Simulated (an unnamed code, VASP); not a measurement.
**TiO2: VASP beside the unnamed code**

Aim: how closely do two programs agree when they are given the same cell, functional and k mesh? The cell is taken from a series of runs on this material, whose earlier steps may have relaxed, scaled, displaced or heated it; both programs get it as it stands.

Main program and level: unnamed code; plane waves, with VASP 6.6.1 beside it; PBE.

### Step 1. Starting point

The cell holds 9 atoms: 3 Ti and 6 O. Cell: a = 5.178 Å, b = 5.178 Å, c = 28.308 Å, α = 90.0°, β = 90.0°, γ = 60.0°. It derives from TiO2. Vacuum lies along c.

### Step 2. VASP: single point, PBE, pair 1

With cell and atoms fixed, the geometry can't cause a difference; cores, projectors, grids and the points listed under the comparison can.

Lines of VASP's logs that name or quote its potential files are left out.

Input file INCAR:

```
SYSTEM = TiO2
PREC = Accurate
ENCUT = 520
EDIFF = 1E-06
NELM = 120
ISMEAR = 0
SIGMA = 0.02
LREAL = .FALSE.
ALGO = Normal
GGA = PE
NBANDS = 45
LASPH = .TRUE.
LORBIT = 11
LWAVE = .FALSE.
LCHARG = .FALSE.
ISIF = 2
LDIPOL = .TRUE.
IDIPOL = 3
DIPOL = 0.5 0.5 0.353
LVHAR = .TRUE.
GGA_COMPAT = .FALSE.
EFERMI = MIDGAP
NELMDL = -8
KPAR = 2
```

Input file POSCAR:

```
TiO2
1.0
    4.4841288939      2.5889130240      0.0000000000
    0.0000000000      5.1778260479      0.0000000000
    0.0000000000      0.0000000000     28.3080000000
Ti O
3 6
Direct
    0.0000001523      0.0000001524      0.3504309736
    0.3333334856      0.3333334857      0.3532569962
    0.6666668189      0.6666668190      0.3560830189
    0.9993160368      0.3347016920      0.3873406880
    0.3347016918      0.6659827283      0.3873406880
    0.6659827282      0.9993160368      0.3873406880
    0.3319652794      0.0006842431      0.3191733045
    0.6673509344      0.3319652795      0.3191733045
    0.0006842430      0.6673509346      0.3191733045
```

Input file KPOINTS:

```
Automatic mesh
0
Gamma
6 6 1
0 0 0
```

Potentials, in the order of the species: Ti_sv and O (PBE family, release 64).

Command:

```
$ mpirun -np 2 vasp_std
```

Numbers of over 12 decimals in the logs are rounded to 6 here.

The program printed:

```text
[banner, memory and clock lines left out]
running    2 mpi-ranks, on    1 nodes
 distrk:  each k-point on    1 cores,    2 groups
 distr:  one band on    1 cores,    1 groups

 POSCAR found type information on POSCAR TiO
 POSCAR found :  2 types and       9 ions
 LDA part: xc-table for (Slater+PW92), standard interpolation
 POSCAR, INCAR and KPOINTS ok, starting setup
 FFT: planning ... GRIDC
 FFT: planning ... GRID_SOFT
 FFT: planning ... GRID
 WAVECAR not read
 entering main loop
       N       E                     dE             d eps       ncg     rms          rms(c)
DAV:   1     0.834696187730E+03    0.83470E+03   -0.33494E+04   872   0.129E+03
DAV:   2     0.605975123689E+02   -0.77410E+03   -0.75712E+03  1000   0.366E+02
DAV:   3    -0.924838933132E+02   -0.15308E+03   -0.15200E+03   928   0.168E+02
DAV:   4    -0.104014084045E+03   -0.11530E+02   -0.11507E+02  1168   0.495E+01
DAV:   5    -0.104612522979E+03   -0.59844E+00   -0.59829E+00  1096   0.886E+00
DAV:   6    -0.104631427897E+03   -0.18905E-01   -0.18904E-01  1144   0.180E+00
DAV:   7    -0.104631949846E+03   -0.52195E-03   -0.52194E-03  1120   0.270E-01
DAV:   8    -0.104631964852E+03   -0.15006E-04   -0.15005E-04  1128   0.521E-02    0.381E+01
DAV:   9    -0.813818569470E+02    0.23250E+02   -0.17705E+02   952   0.967E+01    0.165E+01
DAV:  10    -0.801824643357E+02    0.11994E+01   -0.38530E+01   905   0.389E+01    0.107E+01
DAV:  11    -0.806271438764E+02   -0.44468E+00   -0.16889E+01   880   0.295E+01    0.972E+00
DAV:  12    -0.795016809352E+02    0.11255E+01   -0.78955E+00   912   0.190E+01    0.136E+00
DAV:  13    -0.795121680631E+02   -0.10487E-01   -0.27117E-01   914   0.391E+00    0.620E-01
DAV:  14    -0.795065151850E+02    0.56529E-02   -0.28567E-02  1036   0.191E+00    0.225E-01
[...]
DAV:  23    -0.795074788098E+02   -0.50957E-04   -0.55421E-06   740   0.157E-02    0.397E-03
DAV:  24    -0.795075189484E+02   -0.40139E-04   -0.13144E-06   576   0.527E-03    0.188E-03
DAV:  25    -0.795075412479E+02   -0.22299E-04   -0.95497E-07   510   0.469E-03    0.900E-04
DAV:  26    -0.795075558784E+02   -0.14631E-04   -0.34256E-07   408   0.268E-03    0.105E-03
DAV:  27    -0.795075601223E+02   -0.42439E-05   -0.22937E-07   424   0.242E-03    0.361E-04
DAV:  28    -0.795075615009E+02   -0.13786E-05   -0.67198E-08   360   0.137E-03    0.442E-04
DAV:  29    -0.795075626596E+02   -0.11586E-05   -0.19874E-08   360   0.139E-03    0.242E-04
DAV:  30    -0.795075628430E+02   -0.18347E-06    0.18405E-09   360   0.576E-04
   1 F= -.79507563E+02 E0= -.79507563E+02  d E =0.000000E+00
```

Hardware: 2 MPI ranks of AMD EPYC 9R45 (Zen 5), shared host.

OUTCAR, selected parts (step 2):

```text
ion  position               nearest neighbor table
   1  0.000  0.000  0.350-   9 1.93   7 1.93   8 1.93   5 2.02   4 2.02   6 2.02
   2  0.333  0.333  0.353-   7 1.98   8 1.98   9 1.98   4 1.98   5 1.98   6 1.98
   3  0.667  0.667  0.356-   6 1.93   4 1.93   5 1.93   8 2.02   7 2.02   9 2.02
   4  0.999  0.335  0.387-   3 1.93   2 1.98   1 2.02
   5  0.335  0.666  0.387-   3 1.93   2 1.98   1 2.02
   6  0.666  0.999  0.387-   3 1.93   2 1.98   1 2.02
   7  0.332  0.001  0.319-   1 1.93   2 1.98   3 2.02
   8  0.667  0.332  0.319-   1 1.93   2 1.98   3 2.02
   9  0.001  0.667  0.319-   1 1.93   2 1.98   3 2.02

  LATTYP: Found a hexagonal cell.
 ALAT       =     5.1778260479
 C/A-ratio  =     5.4671593325

 Subroutine GETGRP returns: Found  6 space group operations
 (whereof  3 operations were pure point group operations)

The static configuration has the point symmetry C_3 .
 The point group associated with its full space group is S_6 .

 Found      8 irreducible k-points:

   k-points           NKPTS =      8   k-points in BZ     NKDIM =      8   number of bands    NBANDS=     45

   dimension x,y,z NGX =    40 NGY =   40 NGZ =  216
   dimension x,y,z NGXF=    80 NGYF=   80 NGZF=  432

   ENCUT  =  520.0 eV  38.22 Ry    6.18 a.u.   9.63  9.63 52.63*2*pi/ulx,y,z

   NELECT =      72.0000    total number of electrons

 k-points in reciprocal lattice and weights: Automatic mesh
   0.00000000  0.00000000  0.00000000       0.028
   0.16666667  0.00000000  0.00000000       0.167
   0.33333333  0.00000000  0.00000000       0.167
   0.50000000  0.00000000  0.00000000       0.083
   0.33333333  0.16666667  0.00000000       0.167
   0.50000000  0.16666667  0.00000000       0.167
   0.33333333 -0.16666667  0.00000000       0.167
  -0.33333333  0.33333333  0.00000000       0.056

 dipolmoment           0.000000      0.000000      0.000002 electrons x Angstroem

 average (electrostatic) potential at core
       1 -86.9298       2 -86.9818       3 -86.9298       4 -80.0716       5 -80.0716
       6 -80.0716       7 -80.0715       8 -80.0715       9 -80.0715

 E-fermi :  -5.1648

 k-point     1 :       0.0000    0.0000    0.0000
  band No.  band energies     occupation
    ...
     32      -7.5925      2.00000
     33      -7.5903      2.00000
     34      -7.1859      2.00000
     35      -6.7100      2.00000
     36      -6.7100      2.00000
     37      -3.7928      0.00000
     38      -3.7928      0.00000
     39      -3.6056      0.00000
     40      -3.5552      0.00000
     41      -2.5353      0.00000
    ...

 k-point     2 :       0.1667    0.0000    0.0000
  band No.  band energies     occupation
    ...
     32      -7.3696      2.00000
     33      -7.2873      2.00000
     34      -7.1215      2.00000
     35      -7.0674      2.00000
     36      -6.8577      2.00000
     37      -3.6537      0.00000
     38      -3.5960      0.00000
     39      -3.5172      0.00000
     40      -3.4460      0.00000
     41      -2.6453      0.00000
    ...

 k-point     3 :       0.3333    0.0000    0.0000
  band No.  band energies     occupation
    ...
     32      -7.9443      2.00000
     33      -7.4759      2.00000
     34      -7.2045      2.00000
     35      -6.8272      2.00000
     36      -6.6147      2.00000
     37      -3.4974      0.00000
     38      -3.3189      0.00000
     39      -3.2803      0.00000
     40      -3.1620      0.00000
     41      -2.7676      0.00000
    ...

  Total        0.7517234      0.7517234      0.3480338     -0.0000001      0.0000000     -0.0000000
  in kB        1.8324576      1.8324576      0.8483934     -0.0000002      0.0000000     -0.0000000
  external PRESSURE =       1.5044362 kB  Pullay stress =       0.0000000 kB

  energy-cutoff  :      520.00
  volume of cell :      657.26
      direct lattice vectors                 reciprocal lattice vectors
     4.484128894  2.588913024  0.000000000     0.223008755  0.000000000  0.000000000
     0.000000000  5.177826048  0.000000000    -0.111504377  0.193131247  0.000000000
     0.000000000  0.000000000 28.308000000     0.000000000  0.000000000  0.035325703

 POSITION                                       TOTAL-FORCE (eV/Angst)
 -----------------------------------------------------------------------------------
      0.00000      0.00000      9.92000         0.000000      0.000000     -0.179838
      1.49471      2.58891     10.00000         0.000000      0.000000      0.000000
      2.98942      5.17783     10.08000         0.000000      0.000000      0.179838
      4.48106      4.32017     10.96484         0.031285     -0.007487      0.081286
      1.50085      4.31486     10.96484        -0.022127     -0.023350      0.081286
      2.98635      6.89846     10.96484        -0.009158      0.030837      0.081286
      1.48858      0.86297      9.03516         0.022127      0.023350     -0.081286
      2.99249      3.44657      9.03516        -0.031285      0.007487     -0.081286
      0.00307      3.45720      9.03516         0.009158     -0.030837     -0.081286
 -----------------------------------------------------------------------------------
    total drift:                               -0.007808     -0.013530      0.006501

  FREE ENERGIE OF THE ION-ELECTRON SYSTEM (eV)
  ---------------------------------------------------
  free  energy   TOTEN  =       -79.5075628430 eV

  energy  without entropy=      -79.5075628430  energy(sigma->0) =      -79.50756284

 vacuum level on the upper side and lower side of the slab         1.776         1.776

 total charge
# of ion       s       p       d       tot
------------------------------------------
    1        2.214   6.290   1.763  10.267
    2        2.213   6.290   1.750  10.254
    3        2.214   6.290   1.763  10.267
    4        1.577   3.459   0.000   5.037
    5        1.577   3.459   0.000   5.037
    6        1.577   3.459   0.000   5.037
    7        1.577   3.459   0.000   5.037
    8        1.577   3.459   0.000   5.037
    9        1.577   3.459   0.000   5.037
--------------------------------------------------
tot         16.107  39.627   5.276  61.010

[... 3 further parts left out ...]
```

The run ends at a pressure of 0.15 GPa, with forces up to 0.18 eV/Å.

### Step 3. The unnamed code: single point, PBE, pair 1

The unnamed code runs on its default PAW (the set named soft_2) files.

The same cell, functional, mesh and smearing now go to the unnamed code, which takes its cutoff from its data sets.

Input file input.yaml:

```yaml
crystal:
  lattice:
    - [4.4841288939, 2.588913024, 0.0]
    - [0.0, 5.1778260479, 0.0]
    - [0.0, 0.0, 28.308]
  atoms:
    - { symbol: Ti, position: [1.523e-07, 0.9999998477, 0.3504309736] }
    - { symbol: Ti, position: [0.3333333333, 0.3333333333, 0.3532569945] }
    - { symbol: Ti, position: [0.6666665143, 0.666666819, 0.3560830189] }
    - { symbol: O, position: [-0.0006841125, 0.3347015255, 0.3873407247] }
    - { symbol: O, position: [0.3347015255, 0.6659825798, 0.3873407184] }
    - { symbol: O, position: [0.6659824878, 0.9993159444, 0.3873407215] }
    - { symbol: O, position: [0.3319651412, 1.0006840381, 0.3191733413] }
    - { symbol: O, position: [0.6673507535, 0.3319651412, 0.319173335] }
    - { symbol: O, position: [1.0006840556, 0.6673508455, 0.3191733381] }
  periodic: [true, true, false]
kpoints:
  mp_grid: { grid: [6, 6, 1] }
hamiltonian:
  xc: pbe
scf:
  occupations: { method: gaussian, width: 0.02 }
output:
  forces: true
  stress: true
  eigenvalues: true
```

Command:

```
$ dft run input.yaml --threads 8 --pin off --max-ram 14336MiB --backend cpu --events-out ev --progress --plain --runs-dir out
```

The program printed:

```text
Warning: the atoms were moved onto the symmetric positions of the space group found under crystal.symmetry.tolerance 1.0e-5 (fractional; no operation is sought that the atoms, as they stand in a round, miss by more than twice it, and no atom is moved by as much as it), and the run uses the moved positions. Before a round's move an operation carried an atom to 1.88e-6 Å from where it should land, the largest such dist [...]
Engine: dft, aarch64-unknown-linux-gnu
Pseudopotentials: kind: paw
Pseudopotential: Ti, paw, valence charge 12, recommended cutoff 420 eV (normal), Ti.paw
Pseudopotential: O, paw, valence charge 6, recommended cutoff 420 eV (normal), O.paw
Functional definition: PBE
  parameter kappa = 0.804
  parameter beta = 0.066725
  exchange = pbe_x(kappa = kappa, mu = beta*pi^2/3)
  correlation = pbe_c(beta = beta)
Crystal: 9 atoms, lattice volume = 657.256 Å³
Basis set: ecut = 420 eV, 12833 PW (Γ), exchange–correlation on 72×72×384 points (8 copies of the dense FFT grid, shifted against one another)
Bands: 45, of which v1, the nominal top of the filled ones, is band 36 counted from 1 (35 counted from 0)
Symmetry: 6 space group operations
Space group: P-3 (ITA 147), of the structure as read, at distance tolerance 8.7e-5 Å
k-points: 8 of 36
Non-local potential: Ti, projectors of the file, l = 0: 3, l = 1: 2, l = 2: 3, l = 3: 1
Non-local potential: O, projectors of the file, l = 0: 2, l = 1: 2, l = 2: 1
PAW form: soft (Blöchl's): semilocal exchange-correlation on the pseudo side does not see the compensation charge
PAW one-centre angular grid: Ti, 590 points (default); XC on 64 Gauss nodes
PAW one-centre angular grid: O, 110 points (default); XC on 64 Gauss nodes
Initial density: superposition of atomic densities (neutral atoms: chi_scale 0, normalization atom), corrected by the library's trained network
Initial wavefunctions: pseudopotential atomic-orbital guess
Functional: x = pbe(κ = 0.804, μ = 0.219515), c = pbe(β = 0.066725)
SCF iter   1: F=—  HF=-10914.971780 eV  |F-HF|=—  |Δ(HF+E_count)|=         —  Δρ=2.15e-3  dr2=1.15e-2  ethr=1.77e-3  ⟨swp⟩=11.0  Hψ=2246  notcnv=0
preconditioner: auto → Resta (q_TF=auto, 1.887 Å⁻¹)  ε∞=2.2  [insulator: Δε(μ)=2.748 eV  Ē_g=9.292 eV  σ=0.020 eV  W_gap=1.00  n_scr=82 (ndim 8)  ℏωp=10.0 eV  f_vac=0.824  D(μ)=0.00/eV (n_scr^D=0)  ε∞_Penn≈2.2  vacuum switching on, ρ_ref=6.3e-3 e/Å³]
SCF iter   2: F=—  HF=-10914.972458 eV  |F-HF|=—  |Δ(HF+E_count)|=   6.78e-4  Δρ=1.29e-3  dr2=6.84e-3  ethr=1.60e-5  ⟨swp⟩=3.9  Hψ=1001  notcnv=0  defer=27
SCF iter   3: F=—  HF=-10914.972488 eV  |F-HF|=—  |Δ(HF+E_count)|=   2.95e-5  Δρ=8.61e-4  dr2=3.84e-3  ethr=9.50e-6  ⟨swp⟩=3.5  Hψ=771  notcnv=0  defer=27
SCF iter   4: F=—  HF=-10914.972484 eV  |F-HF|=—  |Δ(HF+E_count)|=   4.01e-6  Δρ=8.62e-5  dr2=5.46e-5  ethr=5.33e-6  ⟨swp⟩=2.1  Hψ=524  notcnv=0  defer=27
SCF iter   5: F=—  HF=-10914.972674 eV  |F-HF|=—  |Δ(HF+E_count)|=   1.91e-4  Δρ=6.81e-5  dr2=4.68e-5  ethr=7.58e-8  ⟨swp⟩=4.4  Hψ=895  notcnv=0  defer=27
SCF iter   6: F=—  HF=-10914.972673 eV  |F-HF|=—  |Δ(HF+E_count)|=   1.39e-6  Δρ=1.65e-5  dr2=1.27e-6  ethr=6.50e-8  ⟨swp⟩=2.6  Hψ=531  notcnv=0  defer=27
SCF iter   7: F=—  HF=-10914.972674 eV  |F-HF|=—  |Δ(HF+E_count)|=   1.16e-6  Δρ=3.70e-6  dr2=1.21e-7  ethr=1.76e-9  ⟨swp⟩=3.4  Hψ=761  notcnv=0  defer=27
SCF iter   8: F=-10914.972674 eV  HF=-10914.972674 eV  |F-HF|=7.87e-8  |Δ(HF+E_count)|=   1.78e-7  Δρ=1.26e-6  dr2=7.08e-9  ethr=1.39e-10  ⟨swp⟩=15.2  Hψ=2028  notcnv=0
SCF 1 converged in 8 iterations: F = -10914.972674 eV  dr2 = 7.08e-9
  greatest PAW one-centre occupation: 0.999 electrons in one spin orbital (limit 2), on the Ti atom at site 1 (counted from 0), in its partial waves of l = 0
SCF converged after 8 iterations
Free energy (F): -10914.972674 eV
Harris-Foulkes:  -10914.972674 eV  (|F-HF|=7.87e-8)
Internal energy: -10914.972674 eV  (E = F + TS)
E sigma→0 (E₀):  -10914.972674 eV
Fermi energy:    -6.919723 eV
--- Per-component energies (eV) ---
  E_band       = -1792.384853
  E_kinetic    = 1866.691998
  E_local      = -128329.458020  (includes V_loc(G=0)·N_el)
  E_nonlocal   = 295.152147
  E_hartree    = 63011.541425
  E_xc         = -738.278700
  E_vxc        = -934.812248  (∫ρ·V_xc dr)
  E_paw        = -4082.263419  (= ΣΔE_a)
  E_vpaw       = -713.056116  (= ΣTr[D̂ρ^β])
  E_aug_tail   = 0.015282  (compensation charges beyond the density's cutoff)
  E_ewald      = 57061.626614
  E_smearing   = -0.000000  (= −TS)
  E_closure    = -0.000000  (closes the sum)
  Σ components = -10914.972674   (vs F -10914.972674, Δ=0.00e0)
--- Forces (eV/Å), atoms counted from 1 ---
  atom   1  Ti    -0.00000000    -0.00000000    -0.19510281
  atom   2  Ti     0.00000000    -0.00000000     0.00000000
  atom   3  Ti     0.00000000     0.00000000     0.19510281
  atom   4  O      0.02369824     0.00440391     0.02148766
  atom   5  O     -0.00803522    -0.02272523     0.02148766
  atom   6  O     -0.01566302     0.01832132     0.02148766
  atom   7  O      0.00803522     0.02272523    -0.02148766
  atom   8  O     -0.02369824    -0.00440391    -0.02148766
  atom   9  O      0.01566302    -0.01832132    -0.02148766
  max |Σ_I F_I| component: 3.47e-18 eV/Å
--- 2D stress c σ (N/m, compression-positive) ---
        0.122925       0.000000       0.000000
       -0.000000       0.122925       0.000000
        0.000000       0.000000       0.000000
  P = ½ c Tr σ = 0.1229 N/m
--- Band table (eV; the first three rows and the last of 8) ---
  k-point 0: bands = [... 32 lower, -9.3538, -8.9482, -8.4727, -8.4727, -5.5348, -5.5348, -5.3456, -5.2953, ... 5 higher]
  k-point 1: bands = [... 32 lower, -9.0544, -8.8845, -8.8292, -8.6207, -5.3967, -5.3386, -5.2581, -5.1869, ... 5 higher]
  k-point 2: bands = [... 32 lower, -9.2372, -8.9730, -8.5963, -8.3798, -5.2409, -5.0638, -5.0237, -4.9051, ... 5 higher]
  k-point 7: bands = [... 32 lower, -9.4592, -8.4973, -8.4973, -8.4816, -5.1246, -5.1246, -5.1215, -4.5724, ... 5 higher]
```

It took 2.1 s on 8 threads of Arm Neoverse V2, shared host; peak memory 1.6 GiB.

### Step 4. Differences

Known differences besides the potentials themselves: the unnamed code cuts the interaction across the vacuum, VASP repeats the sheet with a dipole correction (LDIPOL); the cutoff is 420 eV in the unnamed code and 520 eV in VASP. Total energies have different zeros and are not compared.

The two programs side by side:

| quantity | unnamed code | VASP | difference |
| --- | --- | --- | --- |
| gap on the k mesh (eV) | 2.770 | 2.744 | +0.026 |

Forces (eV/Å; atoms numbered as in POSCAR):

| atom | unnamed code x, y, z | VASP x, y, z |
| --- | --- | --- |
| Ti1 | 0.000, 0.000, -0.195 | 0.000, 0.000, -0.180 |
| Ti2 | 0.000, 0.000, 0.000 | 0.000, 0.000, 0.000 |
| Ti3 | 0.000, 0.000, 0.195 | 0.000, 0.000, 0.180 |
| O4 | 0.024, 0.004, 0.021 | 0.031, -0.007, 0.081 |
| O5 | -0.008, -0.023, 0.021 | -0.022, -0.023, 0.081 |
| O6 | -0.016, 0.018, 0.021 | -0.009, 0.031, 0.081 |
| O7 | 0.008, 0.023, -0.021 | 0.022, 0.023, -0.081 |
| O8 | -0.024, -0.004, -0.021 | -0.031, 0.007, -0.081 |
| O9 | 0.016, -0.018, -0.021 | 0.009, -0.031, -0.081 |

The forces differ by 29 meV/Å r.m.s., which is 45.7 % of the r.m.s. force of 0.064 eV/Å (both taken over all components). A gap on the mesh is an upper bound, since the band edges may lie between its points. Where the cell holds vacuum, a pressure given here is an average over it and none of the material.

### Step 5. The unnamed code: single point, PBE, pair 2

With cell and atoms fixed, the geometry can't cause a difference; cores, projectors, grids and the points listed under the comparison can.

The cell is taken from a series of runs on this material, whose earlier steps may have relaxed, scaled, displaced or heated it; both programs get it as it stands.

Input file input.yaml:

```yaml
crystal:
  lattice:
    - [4.4841288939, 2.588913024, 0.0]
    - [0.0, 5.1778260479, 0.0]
    - [0.0, 0.0, 28.308]
  atoms:
    - { symbol: Ti, position: [2.666e-07, 0.9999997334, 0.3483114314] }
    - { symbol: Ti, position: [0.3333333333, 0.3333333333, 0.353256968] }
    - { symbol: Ti, position: [0.6666664001, 0.6666669333, 0.3582025107] }
    - { symbol: O, position: [-0.0011971969, 0.3357276695, 0.387340727] }
    - { symbol: O, position: [0.3357276695, 0.6654695147, 0.387340716] }
    - { symbol: O, position: [0.6654693537, 0.9988029026, 0.3873407215] }
    - { symbol: O, position: [0.3309389971, 1.0011970666, 0.3191733437] }
    - { symbol: O, position: [0.6678638187, 0.3309389971, 0.3191733326] }
    - { symbol: O, position: [1.0011970974, 0.6678639797, 0.3191733381] }
  periodic: [true, true, false]
kpoints:
  mp_grid: { grid: [6, 6, 1] }
hamiltonian:
  xc: pbe
scf:
  occupations: { method: gaussian, width: 0.02 }
output:
  forces: true
  stress: true
  eigenvalues: true
```

The program printed:

```text
[...]
Crystal: 9 atoms, lattice volume = 657.256 Å³
Basis set: ecut = 420 eV, 12833 PW (Γ), exchange–correlation on 72×72×384 points (8 copies of the dense FFT grid, shifted against one another)
Bands: 45, of which v1, the nominal top of the filled ones, is band 36 counted from 1 (35 counted from 0)
Symmetry: 6 space group operations
[...]
k-point 0: bands = [... 32 lower, -9.3435, -8.9680, -8.4739, -8.4739, -5.4486, -5.4486, -5.2962, -5.1495, ... 5 higher]
  k-point 1: bands = [... 32 lower, -9.0638, -8.8543, -8.8359, -8.6174, -5.3257, -5.2552, -5.1972, -5.0533, ... 5 higher]
  k-point 2: bands = [... 32 lower, -9.1993, -8.9727, -8.5899, -8.3937, -5.1808, -4.9803, -4.9455, -4.8203, ... 5 higher]
  k-point 7: bands = [... 32 lower, -9.4293, -8.5013, -8.5013, -8.4558, -5.0446, -5.0446, -5.0347, -4.5564, ... 5 higher]
[key lines of the parts left out:]
SCF converged after 8 iterations
Free energy (F): -10914.996779 eV
Fermi energy:    -6.873046 eV
P = ½ c Tr σ = 0.3895 N/m
```

It took 2.1 s on 8 threads of Arm Neoverse V2, shared host; peak memory 1.6 GiB.

(Continued in part 2 of 2.)

[Lines on the potential files, build, host, timing and source positions are cut from VASP's logs without a mark.]

[Logs are printed without paths, hosts, clocks, repeated set-up lines and the standing remarks that a program may print on its own settings, such as how far it seeks lower states.]

[Hosts, paths, dates, database ids (printed as entryN), source tags and the programs' standing remarks are cut or masked in the printed files.]

[VASP runs that did not converge can be left out without a line of their own.]
